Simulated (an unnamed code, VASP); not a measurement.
**Two plane-wave programs on WSeS**

The input INCAR:

```
ALGO = Fast
DIPOL = 0.5 0.5 0.360
EDIFF = 1E-6
ENCUT = 520
GGA = PS
IDIPOL = 3
ISIF = 2
ISMEAR = 0
IVDW = 12
LASPH = T
LCHARG = T
LDIPOL = T
LELF = T
LREAL = F
LVACPOTAV = T
LVHAR = T
LWAVE = F
NBANDS = 20
NELM = 100
PREC = Accurate
SIGMA = 0.04
```

Contents of KPOINTS:

```
k-points
0
Gamma
  12 12 1
```

The input POSCAR:

```
WSeS
1.0
    3.2057022879      0.0000000000      0.0000000000
   -1.6028511439      2.7762196183      0.0000000000
    0.0000000000      0.0000000000     25.9800000000
S W Se
1 1 1
Direct
    0.6666666667      0.3333333333      0.2987457781
    0.3333333333      0.6666666667      0.3576582573
    0.6666666667      0.3333333333      0.4231007740
```

Input for the unnamed code:

```yaml
crystal:
  lattice:
    - [3.2057022879, 0.0, 0.0]
    - [-1.6028511439, 2.7762196183, 0.0]
    - [0.0, 0.0, 25.98]
  atoms:
    - { symbol: S, position: [0.6666666667, 0.3333333333, 0.2987457781] }
    - { symbol: W, position: [0.3333333333, 0.6666666667, 0.3576582573] }
    - { symbol: Se, position: [0.6666666667, 0.3333333333, 0.423100774] }
basis:
  ecutwfc: 420
kpoints:
  mp_grid: { grid: [12, 12, 1] }
hamiltonian:
  xc: pbesol
  dispersion: d3bj
scf:
  occupations: { method: gaussian, width: 0.04 }
  n_extra_bands: 7
  max_iter: 160
output:
  forces: true
  eigenvalues: true
  write_density: true
  write_potential: true
  elf: true
  volumetric_format: npy
efield:
  axis: 3
  dipole_correction: true
```

Alike in both runs: task single point; functional PBEsol; dispersion D3(BJ); k mesh 12 × 12 × 1; occupations gaussian, width 0.04 eV; no spin polarisation.

|  | VASP | unnamed code |
| --- | --- | --- |
| version | VASP 6.6.1 | unnamed code |
| potentials or method | VASP PAW PBE potentials, release 64 (S, W_sv, Se) | scalar-relativistic, plane waves, PAW |
| plane-wave cutoff (eV) | 520 | 420 |
| valence electrons in the cell | 26 | 36 |

VASP gave:

- gap on the k mesh at the Fermi level (eV): 1.82
- least direct gap on the mesh (eV): 1.82
- rms of the force components (eV/Å): 0.051

**Question.** Which values does the unnamed code return?

**Answer.** gap on the k mesh at the Fermi level (eV): 1.82; least direct gap on the mesh (eV): 1.82; rms of the force components (eV/Å): 0.025.

Atom by atom the forces differ by 0.026 eV/Å (rms over components). The functional is the same, so the differences come from potentials, cutoffs and numerics. The two sets of potentials don't hold the same shells in valence.

Caveats: the PAW data sets were made with another functional, which shifts forces and pressure a little (VASP); spin-orbit coupling is left out, which moves the levels of the heavy elements. A hybrid or GW would open this gap; PBEsol tends to underestimate it.

Time and hardware:

|  | unnamed code | VASP |
| --- | --- | --- |
| wall time | 4 s | not given |
| run on | 2 threads | 1 core |
| processor | Intel Xeon 6975P-C (Granite Rapids) | Intel Xeon Platinum 8259CL (Skylake/Cascade Lake) |
| launch command | `dft run input.yaml --threads 2 --pin off --max-ram 5120MiB --backend cpu --events-out ev --progress --plain --runs-dir out` | `mpirun -np 1 vasp_std > vasp.out` |

Each time is that of a single run on a shared host, so it is rough. A run may also have computed things that aren't shown. The unnamed code was a development build. These times show the scale of the cost.
